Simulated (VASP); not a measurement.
# NbAgAs2 (P4/mmm) in VASP: single point with PBE

Aim: the single point of NbAgAs2 with PBE.

All numbers are computed with VASP 6.6.1; they aren't measurements. Logs are shortened: lines on timing, memory, paths and dates and some standing lists are left out, and cuts for length are marked.

## 1. The cell of the first run

It takes space group P4/mmm (No. 123, tetragonal). Conventional cell: a = 3.393 Å, b = 3.393 Å, c = 6.230 Å, α = 90.00°, β = 90.00°, γ = 90.00°. Around Nb (site symmetry 4/mmm) lie 8 As at 2.77 Å and 2 Ag at 3.12 Å. Around Ag (site symmetry 4/mmm) lie 8 As at 2.96 Å and 2 Nb at 3.12 Å and 4 Ag at 3.39 Å. As (site symmetry 4mm) is surrounded by 1 As at 2.76 Å and 4 Nb at 2.77 Å and 4 Ag at 2.96 Å.

The cell was built by a generator and needn't be a form met in nature.

## 2. Single point, PBE (species swapped into the Mg2AgPd type (P4/mmm, No. 123))

INCAR reads:

```
SYSTEM = NbAgAs2
PREC = Accurate
ENCUT = 520
EDIFF = 1E-6
ISMEAR = 0
SIGMA = 0.1
LREAL = .FALSE.
LASPH = .TRUE.
NELM = 100
ALGO = Fast
ISIF = 2
LWAVE = .FALSE.
LCHARG = .TRUE.
GGA = PE
LELF = .TRUE.
LVHAR = .TRUE.
NBANDS = 25
```

KPOINTS reads:

```
Automatic mesh
0
G
  14 14 8
  0 0 0
```

POSCAR reads:

```
NbAgAs2
1.0
    3.3927493846      0.0000000000      0.0000000000
    0.0000000000      3.3927493846      0.0000000000
    0.0000000000      0.0000000000      6.2302966429
Nb Ag As
1 1 2
Direct
    0.0000000000      0.0000000000      0.5000000000
    0.0000000000      0.0000000000      0.0000000000
    0.5000000000      0.5000000000      0.2788666066
    0.5000000000      0.5000000000      0.7211333934
```

Potentials or basis: VASP PAW PBE potentials, release 64 (Nb_sv, Ag, As).

The run is started by

```console
$ cat potpaw_PBE.64/Nb_sv/POTCAR potpaw_PBE.64/Ag/POTCAR potpaw_PBE.64/As/POTCAR > POTCAR
$ mpirun -np 1 vasp_std > vasp.out
```

OUTCAR:

```text
SYSTEM = NbAgAs2
   PREC = Accurate
   ENCUT = 520
   EDIFF = 1E-6
   ISMEAR = 0
   LREAL = .FALSE.
   LASPH = .TRUE.
   NELM = 100
   ISIF = 2
   GGA = PE

 ion  position               nearest neighbor table
   1  0.000  0.000  0.500-   3 2.77   4 2.77   3 2.77   4 2.77   3 2.77   4 2.77   3 2.77   4 2.77
                             2 3.12   2 3.12
   2  0.000  0.000  0.000-   3 2.96   4 2.96   3 2.96   4 2.96   3 2.96   4 2.96   3 2.96   4 2.96
                             1 3.12   1 3.12
   3  0.500  0.500  0.279-   4 2.76   1 2.77   1 2.77   1 2.77   1 2.77   2 2.96   2 2.96   2 2.96
                             2 2.96
   4  0.500  0.500  0.721-   3 2.76   1 2.77   1 2.77   1 2.77   1 2.77   2 2.96   2 2.96   2 2.96
                             2 2.96

  LATTYP: Found a simple tetragonal cell.
 ALAT       =     3.3927493846
 C/A-ratio  =     1.8363562812

  Lattice vectors:

 A1 = (   3.3927493846,   0.0000000000,   0.0000000000)
 A2 = (   0.0000000000,   3.3927493846,   0.0000000000)
 A3 = (   0.0000000000,   0.0000000000,   6.2302966429)

Analysis of symmetry for initial positions (statically):
=====================================================================
 Subroutine PRICEL returns:
 Original cell was already a primitive cell.

 Routine SETGRP: Setting up the symmetry group for a
 simple tetragonal supercell.

 Subroutine GETGRP returns: Found 16 space group operations
 (whereof 16 operations were pure point group operations)
 out of a pool of 16 trial point group operations.

The static configuration has the point symmetry D_4h.

Analysis of symmetry for dynamics (positions and initial velocities):
=====================================================================
 Subroutine PRICEL returns:
 Original cell was already a primitive cell.

 Routine SETGRP: Setting up the symmetry group for a
 simple tetragonal supercell.

 Subroutine GETGRP returns: Found 16 space group operations
 (whereof 16 operations were pure point group operations)
 out of a pool of 16 trial point group operations.

The dynamic configuration has the point symmetry D_4h.

 Subroutine INISYM returns: Found 16 space group operations
 (whereof 16 operations are pure point group operations),
 and found     1 'primitive' translations

----------------------------------------------------------------------------------------

                                     Primitive cell

  volume of cell :      71.7154

  direct lattice vectors                    reciprocal lattice vectors
     3.392749385  0.000000000  0.000000000     0.294746203  0.000000000  0.000000000
     0.000000000  3.392749385  0.000000000     0.000000000  0.294746203  0.000000000
     0.000000000  0.000000000  6.230296643     0.000000000  0.000000000  0.160506001

  length of vectors
     3.392749385  3.392749385  6.230296643     0.294746203  0.294746203  0.160506001

  position of ions in fractional coordinates (direct lattice)
     0.000000000  0.000000000  0.500000000
     0.000000000  0.000000000  0.000000000
     0.500000000  0.500000000  0.278866607
     0.500000000  0.500000000  0.721133393

  ion indices of the primitive-cell ions
   primitive index   ion index
                 1           1
                 2           2
                 3           3
                 4           4

----------------------------------------------------------------------------------------

 KPOINTS: Automatic mesh

Automatic generation of k-mesh.
 Grid dimensions read from file:
 generate k-points for:   14   14    8

 Generating k-lattice:

  Cartesian coordinates                     Fractional coordinates (reciprocal lattice)
     0.021053300  0.000000000  0.000000000     0.071428571  0.000000000  0.000000000
     0.000000000  0.021053300  0.000000000     0.000000000  0.071428571  0.000000000
     0.000000000  0.000000000  0.020063250     0.000000000  0.000000000  0.125000000

  Length of vectors
     0.021053300  0.021053300  0.020063250

  Shift w.r.t. Gamma in fractional coordinates (k-lattice)
     0.000000000  0.000000000  0.000000000

 Subroutine IBZKPT returns following result:
 ===========================================

 Found    180 irreducible k-points:

 Following reciprocal coordinates:
            Coordinates               Weight
  0.000000  0.000000  0.000000      1.000000
  0.071429  0.000000  0.000000      4.000000
  0.142857  0.000000  0.000000      4.000000
  0.214286  0.000000  0.000000      4.000000
  0.285714  0.000000  0.000000      4.000000
  0.357143  0.000000  0.000000      4.000000
[... 16 lines left out ...]
  0.285714  0.214286  0.000000      8.000000
  0.357143  0.214286  0.000000      8.000000
 [... further k-points ...]
   k-points           NKPTS =    180   k-points in BZ     NKDIM =    180   number of bands    NBANDS=     25
   number of dos      NEDOS =    301   number of ions     NIONS =      4
   total plane-waves  NPLWV =  37632
   dimension x,y,z NGX =    28 NGY =   28 NGZ =   48
   dimension x,y,z NGXF=    56 NGYF=   56 NGZF=   96
   ions per type =               1   1   2
   NGX,Y,Z   is equivalent  to a cutoff of  13.72, 13.72, 12.81 a.u.
   NGXF,Y,Z  is equivalent  to a cutoff of  27.44, 27.44, 25.62 a.u.
 SYSTEM =  NbAgAs2
   PREC   = accura    normal or accurate (medium, high low for compatibility)
   ISTART =      0    job   : 0-new  1-cont  2-samecut
   ICHARG =      2    charge: 1-file 2-atom 10-const
   ISPIN  =      1    spin polarized calculation?
   LNONCOLLINEAR =      F non collinear calculations
   LSORBIT =      F    spin-orbit coupling
   LASPH  =      T    aspherical Exc in radial PAW
   ENCUT  =  520.0 eV  38.22 Ry    6.18 a.u.   6.31  6.31 11.58*2*pi/ulx,y,z
   NELM   =    100;   NELMIN=  2; NELMDL= -5     # of ELM steps
   EDIFF  = 0.1E-05   stopping-criterion for ELM
   LREAL  =      F    real-space projection
   EDIFFG = 0.1E-04   stopping-criterion for IOM
   NSW    =      0    number of steps for IOM
   IBRION =     -1    ionic relax: 0-MD 1-quasi-New 2-CG
   NFREE  =      0    steps in history (QN), initial steepest desc. (CG)
   ISIF   =      2    stress and relaxation
   ISYM   =      2    0-nonsym 1-usesym 2-fastsym
   POTIM  = 0.5000    time-step for ionic-motion
   TEBEG  =    0.0;   TEEND  =   0.0 temperature during run
   PSTRESS=    0.0 pullay stress
   NELECT =      34.0000    total number of electrons
   NUPDOWN=      -1.0000    fix difference up-down
   EMIN   =  10.00;   EMAX   =-10.00  energy-range for DOS
   EFERMI =   0.00;   METHOD = LEGACY
   ISMEAR =     0;   SIGMA  =   0.10  broadening in eV -4-tet -1-fermi 0-gaus
   EFERMI_NEDOS =   21; number of points for ismear=-14 and -15
   IALGO  =     68    algorithm
   IMIX   =      4    mixing-type and parameters
     AMIX     =   0.40;   BMIX     =  1.00
     AMIX_MAG =   1.60;   BMIX_MAG =  1.00
  volume/ion in A,a.u.               =      17.93       120.99
  Fermi-wavevector in a.u.,A,eV,Ry     =   1.276528  2.412288 22.171019  1.629524
  Thomas-Fermi vector in A             =   2.409179
   LORBIT       =      0    0 simple, 1 ext, 2 COOP (PROOUT), +10 PAW based schemes
   GGA     = PE    functional components
   LHFCALC =     F    Hartree Fock is set to
   AEXX    =    0.0000 exact exchange contribution
   IVDW    =     0    specifies the selected vdW correction
   LEPSILON=     F    determine dielectric tensor
   LRPA    =     F    only Hartree local field effects (RPA)
 non-spin polarized calculation
 RMM-DIIS sequential band-by-band and
 Gauss-broadening in eV      SIGMA  =   0.10
  energy-cutoff  :      520.00
  volume of cell :       71.72
 maximum number of plane-waves:      1954
 NGX is ok and might be reduce to    28
   NGX = 13   NGY = 13   NGZ = 23

 number of electron      34.0000003 magnetization

 Free energy of the ion-electron system (eV)
  ---------------------------------------------------
  ext. energy  EPLUGINS =         0.00000000
  ---------------------------------------------------
  free energy    TOTEN  =       -22.89177508 eV

  energy without entropy =      -22.88090374  energy(sigma->0) =      -22.88633941

 E-fermi :   8.2995     XC(G=0): -11.5863

 val. band max:        8.2896527869   @ k =   0.3571   0.0000   0.3750
 cond. band min:       8.3039644496   @ k =   0.0000   0.0000   0.1250
 fundamental gap:      0.0143116627
 Fermi energy:         8.2995300063

 k-point     1 :       0.0000    0.0000    0.0000
  band No.  band energies     occupation
      1     -46.7227      2.00000
      2     -22.8040      2.00000
      3     -22.7266      2.00000
      4     -22.7266      2.00000
      5      -4.9104      2.00000
      6      -2.2855      2.00000
[... 17 lines left out ...]
     24      14.3954      0.00000
     25      15.1650      0.00000

 k-point     2 :       0.0714    0.0000    0.0000
  band No.  band energies     occupation
      1     -46.7220      2.00000
      2     -22.8026      2.00000
      3     -22.7379      2.00000
      4     -22.7255      2.00000
      5      -4.8504      2.00000
      6      -2.2688      2.00000
[... 17 lines left out ...]
     24      14.9293      0.00000
     25      15.2501      0.00000

 k-point     3 :       0.1429    0.0000    0.0000
  band No.  band energies     occupation
      1     -46.7200      2.00000
      2     -22.7985      2.00000
      3     -22.7692      2.00000
      4     -22.7223      2.00000
      5      -4.6753      2.00000
      6      -2.2212      2.00000
[... 17 lines left out ...]
     24      14.2025      0.00000
     25      15.3536      0.00000

 k-point     4 :       0.2143    0.0000    0.0000
  band No.  band energies     occupation
      1     -46.7171      2.00000
      2     -22.8142      2.00000
      3     -22.7927      2.00000
      4     -22.7178      2.00000
      5      -4.3996      2.00000
      6      -2.1506      2.00000
[... 17 lines left out ...]
     24      13.9836      0.00000
     25      16.3980      0.00000

 k-point     5 :       0.2857    0.0000    0.0000
  band No.  band energies     occupation
      1     -46.7139      2.00000
      2     -22.8637      2.00000
      3     -22.7862      2.00000
      4     -22.7127      2.00000
      5      -4.0520      2.00000
      6      -2.0695      2.00000
[... 17 lines left out ...]
     24      14.1512      0.00000
     25      16.4270      0.00000

 k-point     6 :       0.3571    0.0000    0.0000
  band No.  band energies     occupation
      1     -46.7110      2.00000
      2     -22.9079      2.00000
      3     -22.7803      2.00000
      4     -22.7082      2.00000
      5      -3.6833      2.00000
      6      -1.9937      2.00000
[... 17 lines left out ...]
     24      14.2593      0.00000
     25      15.7066      0.00000
[... 393 lines left out ...]
 k-point    21 :       0.5000    0.1429    0.0000
  band No.  band energies     occupation
      1     -46.7058      2.00000
      2     -22.9411      2.00000
      3     -22.7700      2.00000
      4     -22.7426      2.00000
      5      -3.2216      2.00000
      6      -1.7079      2.00000
[... 17 lines left out ...]
     24      14.4041      0.00000
     25      15.4131      0.00000

 k-point    22 :       0.2143    0.2143    0.0000
  band No.  band energies     occupation
      1     -46.7116      2.00000
      2     -22.8077      2.00000
      3     -22.7970      2.00000
      4     -22.7819      2.00000
      5      -3.9971      2.00000
      6      -1.9063      2.00000
[... 17 lines left out ...]
     24      14.5747      0.00000
     25      16.2780      0.00000

 k-point    23 :       0.2857    0.2143    0.0000
  band No.  band energies     occupation
      1     -46.7085      2.00000
      2     -22.8506      2.00000
      3     -22.7950      2.00000
      4     -22.7757      2.00000
      5      -3.7343      2.00000
      6      -1.7522      2.00000
[... 17 lines left out ...]
     24      14.6591      0.00000
     25      15.3561      0.00000

 k-point    24 :       0.3571    0.2143    0.0000
  band No.  band energies     occupation
      1     -46.7057      2.00000
      2     -22.8930      2.00000
      3     -22.7892      2.00000
      4     -22.7701      2.00000
      5      -3.4685      2.00000
      6      -1.6026      2.00000
[... 17 lines left out ...]
     24      14.3105      0.00000
     25      15.1207      0.00000

 [... further k-points ...]

------------------------ aborting loop because EDIFF is reached ----------------------------------------

  FORCE on cell =-STRESS in cart. coord.  units (eV):
  Direction    XX          YY          ZZ          XY          YZ          ZX
  --------------------------------------------------------------------------------------
  -------------------------------------------------------------------------------------
  Total       -0.0216873     -0.0216873      0.0032965      0.0000000     -0.0000000      0.0000000
  in kB       -0.4845122     -0.4845122      0.0736474      0.0000000     -0.0000000      0.0000000
  external PRESSURE =      -0.2984590 kB  Pullay stress =       0.0000000 kB

 VOLUME and BASIS-vectors are now :
 -----------------------------------------------------------------------------
  energy-cutoff  :      520.00
  volume of cell :       71.72
      direct lattice vectors                 reciprocal lattice vectors
     3.392749385  0.000000000  0.000000000     0.294746203  0.000000000  0.000000000
     0.000000000  3.392749385  0.000000000     0.000000000  0.294746203  0.000000000
     0.000000000  0.000000000  6.230296643     0.000000000  0.000000000  0.160506001

 POSITION                                       TOTAL-FORCE (eV/Angst)
 -----------------------------------------------------------------------------------
      0.00000      0.00000      3.11515         0.000000     -0.000000     -0.000000
      0.00000      0.00000      0.00000         0.000000     -0.000000     -0.000000
      1.69637      1.69637      1.73742         0.000000      0.000000     -0.006617
      1.69637      1.69637      4.49287        -0.000000      0.000000      0.006617
 -----------------------------------------------------------------------------------
    total drift:                               -0.000000     -0.000000      0.000000

  FREE ENERGIE OF THE ION-ELECTRON SYSTEM (eV)
  ---------------------------------------------------
  free  energy   TOTEN  =       -22.8917750838 eV

  energy  without entropy=      -22.8809037378  energy(sigma->0) =      -22.88633941
```

Wall time 6.9 min (1 thread of Intel Xeon Platinum 8488C (Sapphire Rapids), shared host); peak memory 0.45 GiB.

What came out:

* Free energy: -22.8918 eV
* Pressure: 0.0 GPa
* Largest force: 0.007 eV/Å
* Band gap on the k mesh: none (metal or under the smearing width)

Forces on the atoms (eV/Å):
```
Nb   0.000  0.000  0.000
Ag   0.000  0.000  0.000
As   0.000  0.000 -0.007
As   0.000  0.000  0.007
```
